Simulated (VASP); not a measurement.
# Si5P3 in VASP: a series of runs

Si5P3 is run at these levels: PBE; tasks: single point.

Everything below comes from runs of VASP 6.6.1. Logs are shortened: lines on timing, memory, paths and dates and some standing lists are left out, and cuts for length are marked.

## Step 1: The cell of the first run

The cell holds a disordered packing, 16 atoms: a = 6.216 Å, b = 6.143 Å, c = 6.064 Å, α = 89.46°, β = 90.21°, γ = 89.37°.

## Step 2: Single point, PBE

Input file INCAR:

```
SYSTEM = Si5P3
PREC = Accurate
ENCUT = 520
EDIFF = 1E-6
ISMEAR = -1
SIGMA = 0.0689
LREAL = Auto
LASPH = .TRUE.
NELM = 100
ALGO = Normal
ISIF = 2
LWAVE = .FALSE.
LCHARG = .TRUE.
GGA = PE
LELF = .TRUE.
LVHAR = .TRUE.
ISYM = 0
NBANDS = 49
```

Input file KPOINTS:

```
Automatic mesh
0
Gamma
  1 1 1
  0.25 0.25 0.25
```

Input file POSCAR:

```
Si5P3
1.0
    6.2157380000      0.0340420000     -0.0111490000
    0.0340420000      6.1431130000      0.0288260000
   -0.0111490000      0.0288260000      6.0640340000
Si P
10 6
Direct
    0.6173809133      0.0378145851      0.1852442016
   -0.1471828517      0.6426186087      0.5246190794
    0.1258439141      0.9140268815      0.6930758130
    0.0931217785      0.3999695925      0.7096907259
    0.6022911738      0.8417601888      0.7226061670
    0.3702032622      0.0736393738      0.4701153832
    0.8012764749      0.4083184781      0.2007005968
    0.4239404326      0.4223037169      0.2930953529
    0.1019466757      0.2205155223      0.2765822261
    0.5715717346      0.3656143039      0.6508558915
    0.9753313912      0.8488516831      0.2270158728
    0.8519493010      0.1375536533      0.7988380773
    0.8772752732      0.6367289859      0.9079540768
    0.3310183610      0.7729168645      0.2346435429
    0.3720079157      0.6088307798      0.8489151545
    0.2968334013      0.1641459106      0.9355553952
```

Potentials or basis: VASP PAW PBE potentials, release 64 (Si, P).

Launch:

```
$ cat potpaw_PBE.64/Si/POTCAR potpaw_PBE.64/P/POTCAR > POTCAR
$ mpirun -np 1 vasp_std > vasp.out
```

OUTCAR:

```text
SYSTEM = Si5P3
   PREC = Accurate
   ENCUT = 520
   EDIFF = 1E-6
   ISMEAR = -1
   LREAL = Auto
   LASPH = .TRUE.
   NELM = 100
   ISIF = 2
   GGA = PE
   ISYM = 0

 ion  position               nearest neighbor table
   1  0.617  0.038  0.185-   6 2.33  14 2.44  11 2.51   7 2.56  16 2.61   8 2.72  12 2.83   5 3.07

   2  0.853  0.643  0.525-   5 2.32  13 2.33  11 2.33   4 2.37   7 2.47  10 2.57   3 2.60
   3  0.126  0.914  0.693-   6 2.26  12 2.27  16 2.39  15 2.58   2 2.60  13 2.65   4 2.99   5 2.99
                            11 3.01   9 3.14
   4  0.093  0.400  0.710-  12 2.28  13 2.32  15 2.33  16 2.34   2 2.37   9 2.86   3 2.99  10 3.00
                             6 3.02
   5  0.602  0.842  0.723-  15 2.17   2 2.32  13 2.38  12 2.45   6 2.52  10 2.97   3 2.99  16 3.03
                             1 3.07
   6  0.370  0.074  0.470-   9 2.21   3 2.26   1 2.33  14 2.36   8 2.41  10 2.46   5 2.52  16 2.92
                             4 3.02
   7  0.801  0.408  0.201-   9 2.23  13 2.31   8 2.41   2 2.47   1 2.56  11 2.93  12 2.98  10 3.10

   8  0.424  0.422  0.293-  14 2.25   9 2.37  10 2.37   6 2.41   7 2.41   1 2.72  16 2.81  15 2.93

   9  0.102  0.221  0.277-   6 2.21   7 2.23   8 2.37  16 2.43  11 2.44   4 2.86   3 3.14
  10  0.572  0.366  0.651-  15 2.28   8 2.37  12 2.39   6 2.46   2 2.57  16 2.73   5 2.97  13 2.99
                             4 3.00   7 3.10
  11  0.975  0.849  0.227-  14 2.25   2 2.33  13 2.42   9 2.44   1 2.51   7 2.93   3 3.01
  12  0.852  0.138  0.799-   3 2.27   4 2.28  10 2.39   5 2.45   1 2.83  16 2.89   7 2.98
  13  0.877  0.637  0.908-   7 2.31   4 2.32   2 2.33   5 2.38  11 2.42   3 2.65  10 2.99
  14  0.331  0.773  0.235-   8 2.25  11 2.25   6 2.36   1 2.44  15 2.57
  15  0.372  0.609  0.849-   5 2.17  10 2.28   4 2.33  14 2.57   3 2.58  16 2.82   8 2.93
  16  0.297  0.164  0.936-   4 2.34   3 2.39   9 2.43   1 2.61  10 2.73   8 2.81  15 2.82  12 2.89
                             6 2.92   5 3.03

IMPORTANT INFORMATION: All symmetrisations will be switched off!
NOSYMM: (Re-)initialisation of all symmetry stuff for point group C_1.

----------------------------------------------------------------------------------------

                                     Primitive cell

  volume of cell :     231.5360

  direct lattice vectors                    reciprocal lattice vectors
     6.215738000  0.034042000 -0.011149000     0.160887371 -0.000892964  0.000300043
     0.034042000  6.143113000  0.028826000    -0.000892964  0.162792505 -0.000775492
    -0.011149000  0.028826000  6.064034000     0.000300043 -0.000775492  0.164910965

  length of vectors
     6.215841218  6.143274951  6.064112762     0.160890128  0.162796801  0.164913061

  position of ions in fractional coordinates (direct lattice)
     0.617380913  0.037814585  0.185244202
     0.852817148  0.642618609  0.524619079
     0.125843914  0.914026882  0.693075813
     0.093121778  0.399969592  0.709690726
     0.602291174  0.841760189  0.722606167
     0.370203262  0.073639374  0.470115383
[... 8 lines left out ...]
     0.372007916  0.608830780  0.848915154
     0.296833401  0.164145911  0.935555395

  ion indices of the primitive-cell ions
   primitive index   ion index
                 1           1
                 2           2
                 3           3
                 4           4
                 5           5
                 6           6
[... 8 lines left out ...]
                15          15
                16          16

----------------------------------------------------------------------------------------

 KPOINTS: Automatic mesh

Automatic generation of k-mesh.
 Grid dimensions read from file:
 generate k-points for:    1    1    1

 Generating k-lattice:

  Cartesian coordinates                     Fractional coordinates (reciprocal lattice)
     0.160887371 -0.000892964  0.000300043     1.000000000 -0.000000000  0.000000000
    -0.000892964  0.162792505 -0.000775492    -0.000000000  1.000000000  0.000000000
     0.000300043 -0.000775492  0.164910965    -0.000000000  0.000000000  1.000000000

  Length of vectors
     0.160890128  0.162796801  0.164913061

  Shift w.r.t. Gamma in fractional coordinates (k-lattice)
     0.250000000  0.250000000  0.250000000

 Subroutine IBZKPT returns following result:
 ===========================================

 Found      1 irreducible k-points:

 Following reciprocal coordinates:
            Coordinates               Weight
  0.250000  0.250000  0.250000      2.000000
   k-points           NKPTS =      1   k-points in BZ     NKDIM =      1   number of bands    NBANDS=     49
   number of dos      NEDOS =    301   number of ions     NIONS =     16
   total plane-waves  NPLWV = 110592
   dimension x,y,z NGX =    48 NGY =   48 NGZ =   48
   dimension x,y,z NGXF=    96 NGYF=   96 NGZF=   96
   ions per type =              10   6
   NGX,Y,Z   is equivalent  to a cutoff of  12.84, 12.99, 13.16 a.u.
   NGXF,Y,Z  is equivalent  to a cutoff of  25.68, 25.98, 26.32 a.u.
 SYSTEM =  Si5P3
   PREC   = accura    normal or accurate (medium, high low for compatibility)
   ISTART =      0    job   : 0-new  1-cont  2-samecut
   ICHARG =      2    charge: 1-file 2-atom 10-const
   ISPIN  =      1    spin polarized calculation?
   LNONCOLLINEAR =      F non collinear calculations
   LSORBIT =      F    spin-orbit coupling
   LASPH  =      T    aspherical Exc in radial PAW
   ENCUT  =  520.0 eV  38.22 Ry    6.18 a.u.  11.56 11.42 11.28*2*pi/ulx,y,z
   NELM   =    100;   NELMIN=  2; NELMDL= -5     # of ELM steps
   EDIFF  = 0.1E-05   stopping-criterion for ELM
   LREAL  =      T    real-space projection
   EDIFFG = 0.1E-04   stopping-criterion for IOM
   NSW    =      0    number of steps for IOM
   IBRION =     -1    ionic relax: 0-MD 1-quasi-New 2-CG
   NFREE  =      0    steps in history (QN), initial steepest desc. (CG)
   ISIF   =      2    stress and relaxation
   ISYM   =      0    0-nonsym 1-usesym 2-fastsym
   POTIM  = 0.5000    time-step for ionic-motion
   TEBEG  =    0.0;   TEEND  =   0.0 temperature during run
   PSTRESS=    0.0 pullay stress
   NELECT =      70.0000    total number of electrons
   NUPDOWN=      -1.0000    fix difference up-down
   EMIN   =  10.00;   EMAX   =-10.00  energy-range for DOS
   EFERMI =   0.00;   METHOD = LEGACY
   ISMEAR =    -1;   SIGMA  =   0.07  broadening in eV -4-tet -1-fermi 0-gaus
   EFERMI_NEDOS =   21; number of points for ismear=-14 and -15
   IALGO  =     38    algorithm
   IMIX   =      4    mixing-type and parameters
     AMIX     =   0.40;   BMIX     =  1.00
     AMIX_MAG =   1.60;   BMIX_MAG =  1.00
  volume/ion in A,a.u.               =      14.47        97.66
  Fermi-wavevector in a.u.,A,eV,Ry     =   1.098756  2.076348 16.425841  1.207265
  Thomas-Fermi vector in A             =   2.235139
   LORBIT       =      0    0 simple, 1 ext, 2 COOP (PROOUT), +10 PAW based schemes
   GGA     = PE    functional components
   LHFCALC =     F    Hartree Fock is set to
   AEXX    =    0.0000 exact exchange contribution
   IVDW    =     0    specifies the selected vdW correction
   LEPSILON=     F    determine dielectric tensor
   LRPA    =     F    only Hartree local field effects (RPA)
 non-spin polarized calculation
  energy-cutoff  :      520.00
  volume of cell :      231.54
 maximum number of plane-waves:      6236
 NGX is ok and might be reduce to    48
   NGX = 23   NGY = 23   NGZ = 23

 number of electron      69.9999998 magnetization

 Free energy of the ion-electron system (eV)
  ---------------------------------------------------
  ext. energy  EPLUGINS =         0.00000000
  ---------------------------------------------------
  free energy    TOTEN  =       -80.98640774 eV

  energy without entropy =      -80.98074876  energy(sigma->0) =      -80.98357825

 E-fermi :   9.6323     XC(G=0): -11.1093

 val. band max:        9.2278580714   @ k =   0.2500   0.2500   0.2500
 cond. band min:      10.0335173816   @ k =   0.2500   0.2500   0.2500
 fundamental gap:      0.8056593102
 Fermi energy:         9.6323185321

 k-point     1 :       0.2500    0.2500    0.2500
  band No.  band energies     occupation
      1      -5.2792      2.00000
      2      -4.0796      2.00000
      3      -3.5493      2.00000
      4      -2.8960      2.00000
      5      -2.2536      2.00000
      6      -1.5356      2.00000
[... 39 lines left out ...]
     46      13.0473      0.00000
     47      13.4017      0.00000
 [bands above 47 left out]

------------------------ aborting loop because EDIFF is reached ----------------------------------------

  FORCE on cell =-STRESS in cart. coord.  units (eV):
  Direction    XX          YY          ZZ          XY          YZ          ZX
  --------------------------------------------------------------------------------------
  -------------------------------------------------------------------------------------
  Total       20.3411466     24.2241394     13.9544169     18.8137312     13.8064669     10.1428703
  in kB      140.7561961    167.6256401     96.5614519    130.1868222     95.5376710     70.1863995
  external PRESSURE =     134.9810960 kB  Pullay stress =       0.0000000 kB

 VOLUME and BASIS-vectors are now :
 -----------------------------------------------------------------------------
  energy-cutoff  :      520.00
  volume of cell :      231.54
      direct lattice vectors                 reciprocal lattice vectors
     6.215738000  0.034042000 -0.011149000     0.160887371 -0.000892964  0.000300043
     0.034042000  6.143113000  0.028826000    -0.000892964  0.162792505 -0.000775492
    -0.011149000  0.028826000  6.064034000     0.000300043 -0.000775492  0.164910965

 POSITION                                       TOTAL-FORCE (eV/Angst)
 -----------------------------------------------------------------------------------
      3.83670      0.25866      1.11753         0.095813     -0.361555     -1.417000
      5.31692      3.99183      3.19032         0.786593     -0.417106     -2.198183
      0.80560      5.63923      4.22778        -0.331590     -1.504450      0.915830
      0.58452      2.48069      4.31408         0.648842     -0.061053     -0.611257
      3.76428      5.21236      4.39946         0.720083      1.630804      0.147882
      2.29835      0.47853      2.84879         0.926106     -0.652484      0.644718
[... 8 lines left out ...]
      2.32357      3.77725      5.16125        -1.120290      0.009457      0.877391
      1.84020      1.04544      5.67466         0.436410     -0.360610      0.157279
 -----------------------------------------------------------------------------------
    total drift:                               -0.006471     -0.001214     -0.003407

  FREE ENERGIE OF THE ION-ELECTRON SYSTEM (eV)
  ---------------------------------------------------
  free  energy   TOTEN  =       -80.9864077448 eV

  energy  without entropy=      -80.9807487588  energy(sigma->0) =      -80.98357825
```

Wall time 26 s (1 thread of Intel Xeon Platinum 8259CL at 2.50GHz (Skylake/Cascade Lake), shared host); peak memory 0.29 GiB.

What came out:

```
Free energy   : -80.9864 eV
Pressure      : 13.5 GPa
Largest force : 2.372 eV/Å
```

Forces in eV/Å, atoms in the order of the input:
```
Si   0.096 -0.362 -1.417
Si   0.787 -0.417 -2.198
Si  -0.332 -1.504  0.916
Si   0.649 -0.061 -0.611
Si   0.720  1.631  0.148
Si   0.926 -0.652  0.645
Si  -1.527  1.309  0.047
Si   0.335  0.533 -0.493
Si   0.352 -1.227 -0.766
Si  -0.359 -0.306  1.141
P   -0.254  0.097  0.186
P   -1.367 -0.150  0.539
P    0.073  0.587  1.379
P    0.584  0.875 -0.549
P   -1.120  0.009  0.877
P    0.436 -0.361  0.157
```

Levels at points of the mesh, in eV from the Fermi level:
```
           k point  band 33  band 34  band 35  band 36  band 37  band 38
(0.25, 0.25, 0.25)    -0.94    -0.61    -0.40     0.40     0.78     1.23
```

Caveat: the k points lie up to 1.04 Å⁻¹ apart; the atoms stand as in a frame of molecular dynamics.

## Step 3: Single point, PBE

Input file INCAR:

```
SYSTEM = Si5P3
ALGO     = Normal         ! electronic algorithm
EDIFF    = 1E-6           ! SCF threshold, eV
ENCUT    = 520            ! plane-wave cutoff, eV
GGA      = PE             ! functional
ISIF     = 2              ! what is computed and relaxed
ISMEAR   = -1             ! smearing method
ISYM     = 0            
LASPH    = .True.         ! aspherical terms in the spheres
LCHARG   = .False.        ! write CHGCAR
LREAL    = Auto         
LWAVE    = .False.        ! write WAVECAR
NBANDS   = 49             ! bands
NELM     = 80             ! most SCF steps
PREC     = Accurate       ! precision mode
SIGMA    = 0.05           ! smearing width, eV
```

KPOINTS is that of step 2.

Input file POSCAR:

```
Si5P3
1.0
    6.2157380000      0.0340420000     -0.0111490000
    0.0340420000      6.1431130000      0.0288260000
   -0.0111490000      0.0288260000      6.0640340000
Si P
10 6
Direct
    0.6386577843      0.0406087437      0.1222407078
    0.8735285134      0.6376474347      0.5014950682
    0.1248496766      0.9034643155      0.7094458386
    0.1189589847      0.4045569918      0.6445251649
    0.6527596376      0.8189172805      0.7574191549
    0.4380627415      0.0366202096      0.4884612038
    0.7768756905      0.4048123974      0.2284845805
    0.4033667684      0.4311526376      0.3094850277
    0.1267705314      0.1893069670      0.2830565267
    0.5442089216      0.3737625699      0.6770740905
    0.9751429134      0.8391477915      0.2172510237
    0.8405000092      0.1567235840      0.7959485419
    0.9223284455      0.5792785707      0.9307353415
    0.3370768347      0.7829193080      0.2358444292
    0.3353774689      0.6302799411      0.8725865775
    0.3025729263      0.1947910321      0.9058312238
```

Potentials or basis: VASP PAW PBE potentials, release 64 (Si, P).

Launch:

```
$ cat potpaw_PBE.64/Si/POTCAR potpaw_PBE.64/P/POTCAR > POTCAR
$ mpirun -np 1 vasp_std > vasp.out
```

It took 23 s on 1 thread of Intel Xeon Platinum 8259CL at 2.50GHz (Skylake/Cascade Lake), shared host; peak memory 0.3 GiB.

Results (log left out):

- Free energy: -82.0089 eV
- Pressure: 11.4 GPa
- Largest force: 1.648 eV/Å

Forces in eV/Å, atoms in the order of the input:
```
Si   0.018 -0.024 -0.112
Si  -0.433  1.123  0.133
Si  -0.367  0.528 -0.149
Si   0.385 -1.530  0.150
Si   0.110 -0.158  0.454
Si  -0.352 -0.075 -0.323
Si   0.237 -0.832 -0.636
Si   0.662 -0.205  0.004
Si  -0.581 -0.455 -0.179
Si   0.246  0.005  0.101
P    0.038  0.185 -0.502
P    0.259 -0.006  0.030
P   -0.746  1.222  0.817
P    0.025  0.829 -0.572
P    0.718  0.421  0.593
P   -0.217 -1.029  0.191
```

Stress tensor (GPa, compression positive):
```
10.22 12.07  8.38
12.07 13.07 10.71
 8.38 10.71 10.88
```

Levels at points of the mesh, in eV from the Fermi level:
```csv
k point,band 33,band 34,band 35,band 36,band 37,band 38
"(0.25, 0.25, 0.25)",-1.09,-0.73,-0.49,0.49,0.70,1.06
```

Caveat: the k points lie up to 1.04 Å⁻¹ apart; the atoms stand as in a frame of molecular dynamics.

(Part 1 of 2 ends here.)
